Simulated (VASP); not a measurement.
OSZICAR of a VASP run on PtTe₂ (1T layered):

OSZICAR:
```
       N       E                     dE             d eps       ncg     rms          rms(c)
DAV:   1     0.116673770940E+03    0.11667E+03   -0.97246E+03  2086   0.125E+03
DAV:   2    -0.106537549158E+02   -0.12733E+03   -0.12496E+03  2637   0.236E+02
DAV:   3    -0.150793140971E+02   -0.44256E+01   -0.43514E+01  2623   0.462E+01
DAV:   4    -0.151226319180E+02   -0.43318E-01   -0.43312E-01  2442   0.523E+00
DAV:   5    -0.151233812248E+02   -0.74931E-03   -0.74929E-03  2693   0.655E-01    0.216E+01
DAV:   6    -0.147604417042E+02    0.36294E+00   -0.16400E+00  2217   0.121E+01    0.131E+01
DAV:   7    -0.146732166995E+02    0.87225E-01   -0.38233E-01  2189   0.619E+00    0.394E+00
DAV:   8    -0.146428700681E+02    0.30347E-01   -0.72053E-02  2343   0.279E+00    0.599E-01
DAV:   9    -0.146426608820E+02    0.20919E-03   -0.75497E-03  2546   0.685E-01    0.219E-01
DAV:  10    -0.146425943750E+02    0.66507E-04   -0.48257E-04  2441   0.200E-01    0.152E-01
DAV:  11    -0.146425957774E+02   -0.14025E-05   -0.26952E-05  2553   0.450E-02    0.454E-02
DAV:  12    -0.146425884732E+02    0.73042E-05   -0.16553E-05  2392   0.404E-02    0.199E-02
DAV:  13    -0.146425876620E+02    0.81118E-06   -0.64099E-06  2294   0.207E-02
   1 F= 0.64081167E+00 E0= 0.64077912E+00  d E =0.640812E+00
```

Problem. Which electronic solver shows in the log?

Solution. It is blocked Davidson (ALGO = Normal, or the opening steps of other solvers). The INCAR had ALGO = Normal.

Problem. Can the final energy be trusted as converged?

Solution. The run converged. It stopped with EDIFF = 1E-6, NELM = 100, NSW = 40 and EDIFFG = -0.02 after 1 ionic step (LDA (Ceperley-Alder, Perdew-Zunger), plane waves, VASP's LDA PAW potentials (set 64)).

The compound is PtTe2 in the 1T layered structure. This run relaxes it under an external pressure of 45 GPa (PSTRESS = 450), so F and E0 in the last line include the pV term and are enthalpies. The energy without that term is the -14.6426 eV of the last DAV line.
